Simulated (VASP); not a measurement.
Level of theory: LDA (Ceperley-Alder, Perdew-Zunger), VASP's LDA PAW potentials (set 64) (plane waves; VASP).

The input files of a VASP run:

### KPOINTS
```
k-points along high-symmetry lines
10
Line-mode
Reciprocal
  0.000000   0.000000   0.000000 ! GAMMA
  0.500000   0.000000   0.000000 ! M

  0.500000   0.000000   0.000000 ! M
  0.333333   0.333333   0.000000 ! K

  0.333333   0.333333   0.000000 ! K
  0.000000   0.000000   0.000000 ! GAMMA

  0.000000   0.000000   0.000000 ! GAMMA
  0.000000   0.000000   0.500000 ! A

  0.000000   0.000000   0.500000 ! A
  0.500000   0.000000   0.500000 ! L

  0.500000   0.000000   0.500000 ! L
  0.333333   0.333333   0.500000 ! H

  0.333333   0.333333   0.500000 ! H
  0.000000   0.000000   0.500000 ! A

  0.500000   0.000000   0.500000 ! L
  0.500000   0.000000   0.000000 ! M

  0.333333   0.333333   0.500000 ! H
  0.333333   0.333333   0.000000 ! K
```

### POSCAR
```
Fe3Ge2
9.5222680
  0.4082548325   0.0000000000   0.0000000000
 -0.2041274163   0.3535590974   0.0000000000
  0.0000000000   0.0000000000   0.5000000158
Fe Ge
3 2
Cartesian
  0.0000000000   0.0000000000   0.3730178139
  0.0000000000   0.0000000000   0.1269822019
  0.2041276204   0.1178529146   0.5000000158
  0.2041276204   0.1178529146   0.2500000079
 -0.0000002041   0.2357061828   0.5000000158
```

INCAR:
```
# general
SYSTEM   =  Fe3Ge2
PREC     =  Accurate
ENCUT    =  400
LREAL    =  .False.
LASPH    =  .True.
ICHARG   =  11

# electronic loop
EDIFF    =  1E-7
NELM     =  100   # most electronic steps
ALGO     =  Normal
LMAXMIX  =  4

# smearing
ISMEAR   =  0
SIGMA    =  0.05   # width (eV)

# spin
ISPIN    =  2   # spin-polarised

# output
LWAVE    =  .False.
LCHARG   =  .False.
LORBIT   =  11
```

POTCAR, in this order: Fe Ge_d (LDA.64 set). Program: vasp_std. Read from the step before: CHGCAR. The INCAR's line for the spin-polarised start is left out here.

Output of the run:

### OSZICAR
```
       N       E                     dE             d eps       ncg     rms          rms(c)
DAV:   1     0.418964097179E+03    0.41896E+03   -0.19952E+04 13137   0.336E+03
DAV:   2     0.309143485507E+02   -0.38805E+03   -0.37518E+03 11880   0.664E+02
DAV:   3    -0.358787341992E+02   -0.66793E+02   -0.64013E+02 12218   0.207E+02
DAV:   4    -0.389695707962E+02   -0.30908E+01   -0.30609E+01 14105   0.546E+01
DAV:   5    -0.390378749402E+02   -0.68304E-01   -0.68248E-01 13560   0.812E+00
DAV:   6    -0.390403593957E+02   -0.24845E-02   -0.24842E-02 14972   0.143E+00
DAV:   7    -0.390404710786E+02   -0.11168E-03   -0.11168E-03 15440   0.265E-01
DAV:   8    -0.390404738326E+02   -0.27540E-05   -0.27546E-05 15480   0.345E-02
DAV:   9    -0.390404738986E+02   -0.65966E-07   -0.66016E-07 12303   0.509E-03
   1 F= -.39040474E+02 E0= -.39038306E+02  d E =-.433536E-02  mag=     4.3610
```

File OUTCAR:
```



 magnetization (x)

# of ion       s       p       d       tot
------------------------------------------
    1        0.001   0.008   1.752   1.762
    2        0.001   0.008   1.752   1.762
    3        0.002  -0.009   1.130   1.122
    4       -0.006  -0.067   0.005  -0.069
    5       -0.000  -0.065   0.013  -0.052
--------------------------------------------------
tot         -0.002  -0.125   4.653   4.526
```
(Selected blocks of OUTCAR.)

File OUTCAR:
```
 val. band max:        7.3789195012   @ k =   0.5000   0.0000   0.4444

 cond. band min:       7.3846619645   @ k =   0.5000   0.0000   0.2222



 spin component 1

 k-point     1 :       0.0000    0.0000    0.0000
  band No.  band energies     occupation
      1     -17.1944      1.00000
      2     -17.1600      1.00000
      3     -17.1600      1.00000
      4     -17.1076      1.00000
      5     -17.1076      1.00000
      6     -16.9288      1.00000
      7     -16.8990      1.00000
      8     -16.8990      1.00000
      9     -16.8974      1.00000
     10     -16.8974      1.00000
     11      -5.1330      1.00000
     12      -0.4941      1.00000
     13       1.8566      1.00000
     14       2.3798      1.00000
     15       2.3798      1.00000
     16       3.8028      1.00000
     17       4.2469      1.00000
     18       4.2469      1.00000
     19       4.3658      1.00000
     20       4.3658      1.00000
     21       5.3575      1.00000
     22       5.3575      1.00000
     23       6.3661      1.00000
     24       6.3661      1.00000
     25       7.0025      1.00000
     26       7.1637      1.00000
     27       7.1637      1.00000
     28       8.7113      0.00000
     29       9.9550      0.00000
     30       9.9550      0.00000
     31      10.9698      0.00000
     32      11.7288      0.00000
     33      11.7304      0.00000

 k-point     2 :       0.0556    0.0000    0.0000
  band No.  band energies     occupation
      1     -17.1942      1.00000
      2     -17.1600      1.00000
      3     -17.1599      1.00000
      4     -17.1079      1.00000
      5     -17.1075      1.00000
      6     -16.9286      1.00000
      7     -16.8991      1.00000
      8     -16.8989      1.00000
      9     -16.8974      1.00000
     10     -16.8971      1.00000
     11      -5.0932      1.00000
     12      -0.5145      1.00000
     13       1.8901      1.00000
     14       2.3951      1.00000
...
```

The density is held fixed in this step, so its total energy and stress have no physical meaning. The moments are summed over the k-points of the path only, not over a regular mesh. The compound is a metal here: the "val. band max" and "cond. band min" are just the levels nearest the Fermi level on the path, not the edges of a gap. The run has a spin-polarised start.

The structure comes from a computed database's Fe3Ge2 entry (P-6m2); how it stands against other phases isn't given here. It was relaxed first, which changed the volume by -9 %.
